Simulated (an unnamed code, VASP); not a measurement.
**InGaAs2 in two plane-wave programs**

Wanted: the spread between two codes on one cell, functional and k mesh. The cell is generated by rule, not measured, and may not be a known phase. The cell is taken from a series of runs on this material, whose earlier steps may have relaxed, scaled, displaced or heated it; both programs get it as it stands.

Main program and level: unnamed code; plane waves, with VASP 6.6.1 beside it; HSE06.

The structure was built from a prototype and need not be the compound's stable phase.

### 1. The starting structure

The structure is tetragonal, space group P-4m2 (No. 115). Conventional cell: a = 4.108 Å, b = 4.108 Å, c = 11.675 Å, α = 90.00°, β = 90.00°, γ = 90.00°. In has 4 As at 2.58 to 2.59 Å nearest. Nearest to As lie 4 In at 2.58 Å. Nearest to As lie 2 Ga at 2.45 Å and 2 In at 2.59 Å. Nearest to As lie 4 Ga at 2.46 Å. Nearest to Ga lie 4 As at 2.45 to 2.46 Å. It derives from InAs. Farther neighbours are not listed.

### 2. The unnamed code: single point, HSE06

The unnamed code runs on its PAW soft_1 files.

A single point takes one fixed geometry, so differences don't come from the geometry; what else differs is listed under the comparison.

The input, input.yaml:

```yaml
crystal:
  lattice:
    - [4.1081292808, 0.0, 0.0]
    - [0.0, 4.1079186382, 0.0]
    - [0.0, 0.0, 11.6754664999]
  atoms:
    - { symbol: In, position: [0.0, 0.0, 0.0657770845] }
    - { symbol: As, position: [0.5, 0.0, 0.1997423014] }
    - { symbol: In, position: [0.5, 0.5, 0.3337234138] }
    - { symbol: As, position: [0.0, 0.5, 0.4687714798] }
    - { symbol: Ga, position: [0.0, 0.0, 0.5836862269] }
    - { symbol: As, position: [0.5, 0.0, 0.6997546627] }
    - { symbol: Ga, position: [0.5, 0.5, 0.8158183044] }
    - { symbol: As, position: [0.0, 0.5, 0.9307337161] }
kpoints:
  mp_grid: { grid: [6, 6, 2] }
hamiltonian:
  xc: hse06
  pseudopotentials: { kind: paw, paw: { folder: soft_1 } }
scf:
  occupations: { method: fermi_dirac, width: 0.03 }
  n_extra_bands: 6
output:
  eigenvalues: true
```

On the command line:

```bash
$ dft run input.yaml --threads 32 --pin off --max-ram 82944MiB --backend cuda --events-out ev --progress --plain --runs-dir out --devices 1 --max-vram 78GiB
```

Numbers of over 12 decimals in the logs are rounded to 6 here.

What it wrote:

```text
scf.n_extra_bands = 6 over 56 filled bands (N_el = 112.0): the run solves 62 bands
GPUs: using 1 of 1 available (devices: 1).
Engine: dft, aarch64-unknown-linux-gnu
Pseudopotentials: kind: paw
Pseudopotential: In, paw, valence charge 13, recommended cutoff 420 eV (normal), soft_1/In.paw
Pseudopotential: As, paw, valence charge 15, recommended cutoff 420 eV (normal), soft_1/As.paw
Pseudopotential: Ga, paw, valence charge 13, recommended cutoff 420 eV (normal), soft_1/Ga.paw
Functional definition: HSE06
  parameter a = 0.25
  parameter omega = 0.11/bohr
  exchange = pbe_x - a*pbe_x_sr(omega) + a*exact_x_sr(omega)
  correlation = pbe_c
[...]
Crystal: 8 atoms, lattice volume = 197.034 Å³
Basis set: ecut = 420 eV, 3887 PW (Γ)
Bands: 62, of which v1, the nominal top of the filled ones, is band 56 counted from 1 (55 counted from 0)
Symmetry: 4 space group operations
Space group: Pmm2 (ITA 25), of the structure as read, at distance tolerance 5.8e-5 Å
k-points: 32 of 72
Non-local potential: In, projectors of the file, l = 0: 2, l = 1: 2, l = 2: 2, l = 3: 1
Non-local potential: As, projectors of the file, l = 0: 2, l = 1: 2, l = 2: 3, l = 3: 1
Non-local potential: Ga, projectors of the file, l = 0: 2, l = 1: 2, l = 2: 3, l = 3: 1
PAW form: soft (Blöchl's): semilocal exchange-correlation on the pseudo side does not see the compensation charge
PAW frozen core: In, regenerated for the run's functional, and the local potential with it (the file was generated under x = pbe(κ = 0.804, μ = 0.219515), c = pbe(β = 0.066725))
PAW frozen core: As, regenerated for the run's functional, and the local potential with it (the file was generated under x = pbe(κ = 0.804, μ = 0.219515), c = pbe(β = 0.066725))
PAW frozen core: Ga, regenerated for the run's functional, and the local potential with it (the file was generated under x = pbe(κ = 0.804, μ = 0.219515), c = pbe(β = 0.066725))
PAW one-centre angular grid: In, 590 points (default); XC on 64 Gauss nodes
PAW one-centre angular grid: As, 590 points (default); XC on 64 Gauss nodes
PAW one-centre angular grid: Ga, 590 points (default); XC on 64 Gauss nodes
Initial density: superposition of atomic densities (chi_scale 0.1, normalization cell, long waves kept (reshape's long-wave potential 0.17 eV rms))
Initial wavefunctions: pseudopotential atomic-orbital guess
[...]
Functional: x = pbe(κ = 0.804, μ = 0.219515), c = pbe(β = 0.066725), warm-up for x = pbe(κ = 0.804, μ = 0.219515) + 0.25 (exact − pbe) at short range (hse, ω = 0.207870 Å⁻¹), c = pbe(β = 0.066725); HSE06 as pw.x's `hse` composes it (authors' and Libxc's form: `xc: wpbeh`)
SCF iter   1: F=—  HF=-38188.355644 eV  |F-HF|=—  |Δ(HF+E_count)|=         —  Δρ=3.67e-2  dr2=1.77e0  ethr=1.00e-1  ⟨swp⟩=4.9  Hψ=5181  notcnv=0
preconditioner: auto → none  [insulator: Δε(μ)=0.139 eV  Ē_g=13.381 eV  σ=0.030 eV  W_gap=0.81  n_scr=56 (ndim 8)  ℏωp=22.4 eV  f_vac=0.004  D(μ)=0.22/eV (n_scr^D=0)]
SCF iter   2: F=—  HF=-38188.483322 eV  |F-HF|=—  |Δ(HF+E_count)|=   1.28e-1  Δρ=1.72e-2  dr2=4.21e-1  ethr=1.58e-3  ⟨swp⟩=7.3  Hψ=5770  notcnv=0  defer=25
[...]
SCF iter  13: F=-38188.428356 eV  HF=-38188.428356 eV  |F-HF|=4.00e-10  |Δ(HF+E_count)|=   1.40e-9  Δρ=3.84e-7  dr2=8.35e-10  ethr=1.72e-12  ⟨swp⟩=4.3  Hψ=4905  notcnv=0
SCF 1 converged in 13 iterations: F = -38188.428356 eV  dr2 = 8.35e-10
  greatest PAW one-centre occupation: 0.999 electrons in one spin orbital (limit 2), on the As atom at site 5 (counted from 0), in its partial waves of l = 2
[...]
Exchange kernel: α = 0.2500, screened, ω = 0.2079 Å⁻¹, Wigner–Seitz truncation, v(0) = 1046.7852 eV·Å³, q-mesh 6×6×2, nearest image of the exchange supercell L = 23.35 Å, pair-density grid 20×20×50, without the augmentation charges, whose exchange is taken in its separable form by FFT convolution over the k-point mesh (sized by the pseudopotential files, 30×30×80 at the most), smooth part of the exact exchange by density-matrix convolution in up to 11.13 GiB of GPU memory as planned if the GPU has room (build and FFT work areas not counted)
Frozen-core exchange: fock
iter 1 solved again at ethr=3.83e-5 eV; its pass at ethr=1.00e-1 eV (dr2=4.29e-2 eV) is discarded
SCF iter   1: F=—  HF=-38202.472867 eV  |F-HF|=—  |Δ(HF+E_count)|=         —  Δρ=1.03e-2  dr2=8.48e-2  ethr=3.83e-5  ⟨swp⟩=5.0  Hψ=11758  notcnv=0
eigensolver tolerance schedule calibrated: the retry pair's looser diagonalisation under-reported the residual by θ = 0.44 (0.13/decade); ethr = c·dr2/N_el runs at the constant in force after the calibration composes with the one it found (an armed cap, an earlier calibration), c = 5.9e-2
preconditioner: auto → none  [insulator: Δε(μ)=0.817 eV  Ē_g=15.450 eV  σ=0.030 eV  W_gap=1.00  n_scr=56 (ndim 8)  ℏωp=22.4 eV  f_vac=0.080  D(μ)=0.00/eV (n_scr^D=0)]
SCF iter   2: F=—  HF=-38202.417400 eV  |F-HF|=—  |Δ(HF+E_count)|=   5.55e-2  Δρ=2.63e-3  dr2=9.60e-3  ethr=3.83e-5  ⟨swp⟩=4.0  Hψ=6285  notcnv=0
[...]
SCF iter   8: F=-38202.454518 eV  HF=-38202.454519 eV  |F-HF|=6.79e-7  |Δ(HF+E_count)|=   2.19e-5  Δρ=2.50e-5  dr2=2.53e-6  ethr=1.41e-9  ⟨swp⟩=5.0  Hψ=7220  notcnv=0
SCF 2 stopped early in 8 iterations: F = -38202.454518 eV  dr2 = 2.53e-6
hybrid outer 1: dexx = +4.355e-2 eV, tail = 2.19e-4 eV
[...]
Exchange kernel: α = 0.2500, screened, ω = 0.2079 Å⁻¹, Wigner–Seitz truncation, v(0) = 1046.7852 eV·Å³, q-mesh 6×6×2, nearest image of the exchange supercell L = 23.35 Å, pair-density grid 20×20×50, without the augmentation charges, whose exchange is taken in its separable form by FFT convolution over the k-point mesh (sized by the pseudopotential files, 30×30×80 at the most), smooth part of the exact exchange by density-matrix convolution in up to 11.13 GiB of GPU memory as planned if the GPU has room (build and FFT work areas not counted)
Frozen-core exchange: fock
SCF iter   1: F=—  HF=-38202.454950 eV  |F-HF|=—  |Δ(HF+E_count)|=         —  Δρ=6.83e-5  dr2=7.93e-6  ethr=9.78e-7  ⟨swp⟩=7.1  Hψ=4658  notcnv=0
[...]
SCF iter   2: F=—  HF=-38202.454960 eV  |F-HF|=—  |Δ(HF+E_count)|=   9.78e-6  Δρ=4.34e-5  dr2=2.93e-6  ethr=6.26e-9  ⟨swp⟩=5.3  Hψ=7431  notcnv=0
SCF iter   3: F=—  HF=-38202.454959 eV  |F-HF|=—  |Δ(HF+E_count)|=   6.74e-7  Δρ=1.83e-5  dr2=4.84e-7  ethr=2.25e-9  ⟨swp⟩=3.2  Hψ=4171  notcnv=0
SCF iter   4: F=—  HF=-38202.454959 eV  |F-HF|=—  |Δ(HF+E_count)|=   1.56e-7  Δρ=8.01e-6  dr2=1.23e-6  ethr=3.93e-10  ⟨swp⟩=4.7  Hψ=5360  notcnv=0
SCF iter   5: F=-38202.454959 eV  HF=-38202.454959 eV  |F-HF|=4.45e-8  |Δ(HF+E_count)|=   2.17e-7  Δρ=3.09e-6  dr2=8.77e-8  ethr=3.93e-10  ⟨swp⟩=4.7  Hψ=4305  notcnv=0
SCF 3 converged in 5 iterations: F = -38202.454959 eV  dr2 = 8.77e-8
hybrid outer 2: dexx = +5.996e-6 eV, tail = 3.36e-7 eV, Δε = 2.73e-3 eV (about 1.38e-4 eV left of the loop's levels)
hybrid SCF converged: 2 outer / 13 inner (+13 warm-up), last move |dexx| = 6.00e-6 eV, tail = 3.36e-7 eV
Stability not checked: this state was not tested for a lower state beside it, because the functional holds exact exchange (a hybrid, or Hartree-Fock), whose exchange loop this test does not read (fock_operator; see scf.lower_state_search)
Free energy (F): -38202.454959 eV
Frozen-core exchange: fock
Harris-Foulkes:  -38202.454959 eV  (|F-HF|=4.45e-8)
Internal energy: -38202.454959 eV  (E = F + TS)
E sigma→0 (E₀):  -38202.454959 eV
Fermi energy:    8.179819 eV
--- Per-component energies (eV) ---
  E_band       = -1532.259993
  E_kinetic    = 1051.429500
  E_local      = -14380.924847  (includes V_loc(G=0)·N_el)
  E_nonlocal   = -1111.361204
  E_hartree    = 7809.586534
  E_xc         = -559.333548
  E_vxc        = -471.240720  (∫ρ·V_xc dr)
  E_exx        = -406.139934  (= α·E_x^exact, valence–valence)
  E_paw        = -20200.589792  (= ΣΔE_a)
  E_vpaw       = -1427.051003  (= ΣTr[D̂ρ^β])
  E_aug_tail   = -0.000148  (compensation charges beyond the density's cutoff)
  E_ewald      = -10403.327531
  E_core_change = -1.793990  (= ΣΔE_core)
  E_smearing   = -0.000000  (= −TS)
  E_closure    = -0.000000  (closes the sum)
  Σ components = -38202.454959   (vs F -38202.454959, Δ=0.00e0)
--- Band table (eV; the first three rows and the last of 32) ---
  k-point 0: bands = [... 52 lower, 6.0848, 7.5941, 7.7095, 7.7098, 8.6276, 9.6040, 9.7785, 10.5722, ... 1 higher]
  k-point 1: bands = [... 52 lower, 6.8673, 6.8674, 7.2378, 7.2384, 9.5782, 9.6527, 10.4241, 10.4893, ... 1 higher]
  k-point 2: bands = [... 52 lower, 5.9940, 6.2141, 7.0150, 7.5960, 9.9198, 10.0043, 10.7501, 11.0492, ... 1 higher]
  k-point 31: bands = [... 52 lower, 4.5961, 4.5962, 4.6222, 4.6227, 10.6830, 10.7448, 10.8186, 10.9045, ... 1 higher]
```

Run time: 11 s. Hardware: 1 × NVIDIA GB200 (shared by up to 2 runs) with 32 threads of Arm Neoverse V2, shared host; peak memory 2 GiB.

In the SCF lines HF is the Harris–Foulkes energy and dr2 the Hartree energy of the density residual, in eV; the loop may stop once dr2 is under the threshold and the program's other checks hold. Hψ counts applications of the Hamiltonian.

### 3. VASP: single point, HSE06

The same cell, functional, mesh and smearing now go to VASP, with its own data sets.

Lines of VASP's logs that name or quote its potential files are left out.

The run reads the wave functions of an earlier VASP run, which isn't shown here.

The input, INCAR:

```
SYSTEM = InGaAs2
PREC = Accurate
ENCUT = 400
EDIFF = 1E-06
NELM = 100
ISMEAR = -1
SIGMA = 0.03
LREAL = .FALSE.
ALGO = Normal
LHFCALC = .TRUE.
AEXX = 0.25
GGA = PE
HFSCREEN = 0.208
LASPH = .TRUE.
NBANDS = 44
PRECFOCK = Fast
LORBIT = 11
LWAVE = .FALSE.
LCHARG = .FALSE.
KPAR = 8
NCORE = 2
ISIF = 2
```

The input, POSCAR:

```
InGaAs2
1.0
    4.1081292808      0.0000000000      0.0000000000
    0.0000000000      4.1079186382      0.0000000000
    0.0000000000      0.0000000000     11.6754664999
In As Ga
2 4 2
Direct
    0.0000000000      0.0000000000      0.0657770845
    0.5000000000      0.5000000000      0.3337234138
    0.5000000000      0.0000000000      0.1997423014
    0.0000000000      0.5000000000      0.4687714798
    0.5000000000      0.0000000000      0.6997546627
    0.0000000000      0.5000000000      0.9307337161
    0.0000000000      0.0000000000      0.5836862269
    0.5000000000      0.5000000000      0.8158183044
```

The input, KPOINTS:

```
Automatic mesh
0
Gamma
6 6 2
0 0 0
```

PAW data sets: In_d, As and Ga_d (PBE family, release 64).

On the command line:

```bash
$ mpirun -np 16 vasp_std
```

What it wrote:

```text
[banner, memory and clock lines left out]
running   16 mpi-ranks, on    1 nodes
 distrk:  each k-point on    2 cores,    8 groups
 distr:  one band on    2 cores,    1 groups

 POSCAR found type information on POSCAR InAsGa
 POSCAR found :  3 types and       8 ions
 LDA part: xc-table for (Slater+PW92), standard interpolation
 found WAVECAR, reading the header
 POSCAR, INCAR and KPOINTS ok, starting setup
 FFT: planning ... GRIDC
 FFT: planning ... GRID_SOFT
 FFT: planning ... GRID
 reading WAVECAR
 the WAVECAR file was read successfully
 initial charge from wavefunction
 entering main loop
       N       E                     dE             d eps       ncg     rms          rms(c)
DAV:   1    -0.379072445360E+02   -0.37907E+02   -0.27381E+00  4400   0.187E+01    0.639E+00
DAV:   2    -0.379348154566E+02   -0.27571E-01   -0.32580E-01  3344   0.444E+00    0.511E+00
DAV:   3    -0.379308142906E+02    0.40012E-02   -0.30577E-02  4184   0.140E+00    0.387E+00
DAV:   4    -0.379289431837E+02    0.18711E-02   -0.28456E-03  3304   0.422E-01    0.240E+00
DAV:   5    -0.379283465356E+02    0.59665E-03   -0.60886E-04  3532   0.151E-01    0.149E+00
DAV:   6    -0.379281786468E+02    0.16789E-03   -0.15252E-04  3480   0.730E-02    0.916E-01
DAV:   7    -0.379281237874E+02    0.54859E-04   -0.29614E-05  3224   0.355E-02    0.555E-01
DAV:   8    -0.379281055586E+02    0.18229E-04   -0.81255E-06  2776   0.176E-02    0.336E-01
DAV:   9    -0.379281004505E+02    0.51081E-05   -0.32953E-06  2640   0.103E-02    0.202E-01
DAV:  10    -0.379280995285E+02    0.92203E-06   -0.10998E-06  1808   0.623E-03
   1 F= -.37928100E+02 E0= -.37928100E+02  d E =-.926104E-08
```

From OUTCAR (step 3):

```text
ion  position               nearest neighbor table
   1  0.000  0.000  0.066-   3 2.58   3 2.58   6 2.59   6 2.59
   2  0.500  0.500  0.334-   3 2.58   3 2.58   4 2.59   4 2.59
   3  0.500  0.000  0.200-   1 2.58   1 2.58   2 2.58   2 2.58
   4  0.000  0.500  0.469-   7 2.45   7 2.45   2 2.59   2 2.59
   5  0.500  0.000  0.700-   8 2.46   8 2.46   7 2.46   7 2.46
   6  0.000  0.500  0.931-   8 2.45   8 2.45   1 2.59   1 2.59
   7  0.000  0.000  0.584-   4 2.45   4 2.45   5 2.46   5 2.46
   8  0.500  0.500  0.816-   6 2.45   6 2.45   5 2.46   5 2.46

  LATTYP: Found a simple orthorhombic cell.
 ALAT       =     4.1079186382
 B/A-ratio  =     1.0000512772
 C/A-ratio  =     2.8421854297

 Subroutine GETGRP returns: Found  4 space group operations
 (whereof  4 operations were pure point group operations)

The static configuration has the point symmetry C_2v.

 Found     32 irreducible k-points:

   k-points           NKPTS =     32   k-points in BZ     NKDIM =     72   number of bands    NBANDS=     44

   dimension x,y,z NGX =    28 NGY =   28 NGZ =   80
   dimension x,y,z NGXF=    56 NGYF=   56 NGZF=  160

   ENCUT  =  400.0 eV  29.40 Ry    5.42 a.u.   6.70  6.70 19.04*2*pi/ulx,y,z

   NELECT =      72.0000    total number of electrons

 k-points in reciprocal lattice and weights: Automatic mesh
   0.00000000  0.00000000  0.00000000       0.014
   0.16666667  0.00000000  0.00000000       0.028
   0.33333333  0.00000000  0.00000000       0.028
   0.50000000  0.00000000  0.00000000       0.014
   0.00000000  0.16666667  0.00000000       0.028
   0.16666667  0.16666667  0.00000000       0.056
   0.33333333  0.16666667  0.00000000       0.056
   0.50000000  0.16666667  0.00000000       0.028
   0.00000000  0.33333333  0.00000000       0.028
[...]
0.33333333  0.50000000  0.50000000       0.028
   0.50000000  0.50000000  0.50000000       0.014

  exchange ACFDT corr.  =         0.00000000  see jH, gK, PRB 81, 115126

 average (electrostatic) potential at core
       1 -90.4723       2 -90.4724       3 -45.9390       4 -46.0411       5 -46.1404
       6 -46.0410       7 -58.9698       8 -58.9698

 E-fermi :   4.5510

 k-point     1 :       0.0000    0.0000    0.0000
  band No.  band energies     occupation
    ...
     32       2.4624      2.00000
     33       2.4629      2.00000
     34       3.9664      2.00000
     35       4.0816      2.00000
     36       4.0818      2.00000
     37       4.9979      0.00000
     38       5.9862      0.00000
     39       6.1588      0.00000
     40       6.9548      0.00000
     41       7.0832      0.00000
    ...

 k-point     2 :       0.1667    0.0000    0.0000
  band No.  band energies     occupation
    ...
     32       2.3185      2.00000
     33       2.3724      2.00000
     34       2.5922      2.00000
     35       3.3899      2.00000
     36       3.9689      2.00000
     37       6.2973      0.00000
     38       6.3798      0.00000
     39       7.1282      0.00000
     40       7.4281      0.00000
     41       7.8275      0.00000
    ...

 k-point     3 :       0.3333    0.0000    0.0000
  band No.  band energies     occupation
    ...
     32       2.5115      2.00000
     33       2.5563      2.00000
     34       2.5809      2.00000
     35       2.8921      2.00000
     36       3.6031      2.00000
     37       6.2637      0.00000
     38       6.3247      0.00000
     39       7.1478      0.00000
     40       7.3213      0.00000
     41       8.8502      0.00000
    ...

  Total        3.0505062      3.0593919      3.1189285      0.0000000      0.0000000      0.0000000
  in kB       24.8051764     24.8774299     25.3615515      0.0000000      0.0000000      0.0000000
  external PRESSURE =      25.0147193 kB  Pullay stress =       0.0000000 kB

  energy-cutoff  :      400.00
  volume of cell :      197.03
      direct lattice vectors                 reciprocal lattice vectors
     4.108129281  0.000000000  0.000000000     0.243419798  0.000000000  0.000000000
     0.000000000  4.107918638  0.000000000     0.000000000  0.243432280  0.000000000
     0.000000000  0.000000000 11.675466500     0.000000000  0.000000000  0.085649683

 POSITION                                       TOTAL-FORCE (eV/Angst)
 -----------------------------------------------------------------------------------
      0.00000      0.00000      0.76798         0.000000      0.000000     -0.000266
      2.05406      2.05396      3.89638         0.000000      0.000000      0.001046
      2.05406      0.00000      2.33208         0.000000      0.000000      0.000584
      0.00000      2.05396      5.47313         0.000000      0.000000     -0.022813
      2.05406      0.00000      8.16996         0.000000      0.000000     -0.000797
      0.00000      2.05396     10.86675         0.000000      0.000000      0.021279
      0.00000      0.00000      6.81481         0.000000      0.000000      0.005270
      2.05406      2.05396      9.52506         0.000000      0.000000     -0.004302
 -----------------------------------------------------------------------------------
    total drift:                               -0.000007     -0.000007      0.000507

  FREE ENERGIE OF THE ION-ELECTRON SYSTEM (eV)
  ---------------------------------------------------
  free  energy   TOTEN  =       -37.9280995285 eV

  energy  without entropy=      -37.9280995193  energy(sigma->0) =      -37.92809952

 total charge
# of ion       s       p       d       tot
------------------------------------------
    1        0.863   0.795   9.909  11.568
    2        0.863   0.795   9.909  11.568
    3        1.224   1.652   0.025   2.901
    4        1.222   1.644   0.028   2.894
    5        1.222   1.633   0.031   2.885
    6        1.222   1.644   0.028   2.894
    7        0.840   0.781  10.009  11.630
    8        0.840   0.781  10.009  11.630
--------------------------------------------------
tot          8.297   9.723  39.949  57.969

[... 3 further parts left out ...]
```

The run ends at a pressure of 2.50 GPa, with forces up to 0.023 eV/Å.

### 4. Side by side

Known differences besides the potentials themselves: exact exchange at q = 0 is treated differently, which shows on coarse meshes; VASP keeps PBE cores, the unnamed code makes them for the functional; the data sets hold 112 valence electrons in the unnamed code (on its PAW soft_1 files) and 72 in VASP; the cutoff is 420 eV in the unnamed code and 400 eV in VASP; VASP takes a coarser grid for exact exchange (PRECFOCK = Fast). Total energies have different zeros and are not compared.

Compared:

| quantity | unnamed code | VASP | difference |
| --- | --- | --- | --- |
| gap on the k mesh (eV) | 0.918 | 0.916 | +0.002 |

A gap on the mesh is an upper bound, since the band edges may lie between its points.

### 5. What came out

```yaml
difference_in_gap_on_the_k_mesh_single_point_hse06: 0.0017 eV
```

**Reading.** The difference in gap on the k mesh is 0.0017 eV (single point, HSE06), within the 0.08 eV picked in this series as the mark of a large difference. The data sets hold unlike numbers of valence electrons (112 in the unnamed code and 72 in VASP), so part of the differences may come from the potentials. How closely two codes agree says nothing of how well the functional describes the real material.

[Lines on the potential files, build, host, timing and source positions are cut from VASP's logs without a mark.]

[Logs are printed without paths, hosts, clocks, repeated set-up lines and the standing remarks that a program may print on its own settings, such as how far it seeks lower states.]

[Hosts, paths, dates, database ids (printed as entryN), source tags and the programs' standing remarks are cut or masked in the printed files.]

[VASP runs that did not converge can be left out without a line of their own.]
